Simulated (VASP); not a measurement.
# Si₂H₃OF: constrained RPA: how the levels kept from screening move one pair's Coulomb integrals

Si₂H₃OF, molecule in box, 7 atoms in the cell. PBE, constrained RPA for the effective Coulomb interaction; PAW potentials F_GW, Si_GW, O_GW, H_GW (PBE set).

Room added around the molecule (Å): 8; Target states: HOMO and LUMO; Empty bands asked for: 398; Cutoff of the response function (eV): 80.

## Input

INCAR.step1:
```
ENCUT = 490 ; PREC = Accurate
ISMEAR = -1 ; SIGMA = 0.02
LASPH = True ; EDIFF = 1E-7
GGA = PE ; ALGO = Normal
NELM = 150 ; LWAVE = True
LCHARG = False
```

INCAR.step2, as INCAR.step1 but for:
```
- NELM = 150
+ NELM = 40
+ NELMIN = 12
+ NBANDS = 410
+ LOPTICS = True
```

INCAR.step3:
```
ENCUT = 490 ; PREC = Accurate
ISMEAR = -1 ; SIGMA = 0.02
LASPH = True ; GGA = PE
ALGO = CRPA ; NBANDS = 412
ENCUTGW = 80 ; PRECFOCK = Fast
LOCALIZED_BASIS = BLOCH ; LWAVE = False
LCHARG = False ; NTARGET_STATES = 12 13
```

INCAR.step4, as INCAR.step3 but for:
```
+ NCRPA_BANDS = 12 13
```

INCAR.step5 to INCAR.step6 change the same tag again: NCRPA_BANDS = 11 12 13 14, 10 11 12 13 14 15.

KPOINTS:
```
k-points
0
Gamma
  1 1 1
```

POSCAR:
```
Si2H3OF
1.0
   10.1500000000      0.0000000000      0.0000000000
    0.0000000000     11.7000000000      0.0000000000
    0.0000000000      0.0000000000     11.1600000000
F Si O H
1 2 1 3
Direct
    0.5265862000      0.3704572600      0.6417652300
    0.4213645300      0.3417393200      0.5371774300
    0.4610788200      0.5983717900      0.4611738500
    0.4105665000      0.4638760700      0.4676344100
    0.3941330000      0.6533803400      0.3582347700
    0.4256009900      0.6582606800      0.5737813700
    0.6058670000      0.6016794800      0.4435573500
```

Commands (each step's output is kept before the next begins):
```
cat potpaw_PBE.64/F_GW/POTCAR potpaw_PBE.64/Si_GW/POTCAR potpaw_PBE.64/O_GW/POTCAR potpaw_PBE.64/H_GW/POTCAR > POTCAR
cp INCAR.step1 INCAR
mpirun -np 4 vasp_std > vasp.out
cp INCAR.step2 INCAR
mpirun -np 4 vasp_std > vasp.out
cp INCAR.step3 INCAR
mpirun -np 4 vasp_std > vasp.out
rm WFULL*.tmp
cp INCAR.step4 INCAR
mpirun -np 4 vasp_std > vasp.out
rm WFULL*.tmp
cp INCAR.step5 INCAR
mpirun -np 4 vasp_std > vasp.out
rm WFULL*.tmp
cp INCAR.step6 INCAR
mpirun -np 4 vasp_std > vasp.out
```

## Result

- Smallest screened Coulomb mean in the table (eV): 7.39
- Largest (eV): 7.63

The same integrals with different levels kept from screening:

| Transitions left out of the screening | Number of target states | Screened Coulomb mean (eV) | Screened exchange between states (eV) | Bare exchange between states (eV) |
|---|---|---|---|---|
| nothing | 2 | 7.39 | 0.53 | 1.55 |
| HOMO and LUMO (bands 12 to 13) | 2 | 7.41 | 1.02 | 1.55 |
| HOMO-1 to LUMO+1 (bands 11 to 14) | 2 | 7.52 | 1.02 | 1.55 |
| HOMO-2 to LUMO+2 (bands 10 to 15) | 2 | 7.63 | 1.02 | 1.55 |

Target levels:

| Band | Energy (eV) | Occupation |
|---|---|---|
| 12 | -6.24 | 1.00 |
| 13 | -2.19 | 0.00 |

VASP 6.6.1 took 574 s on 4 cores (AMD EPYC 7R13 (Zen 3)), a shared host.
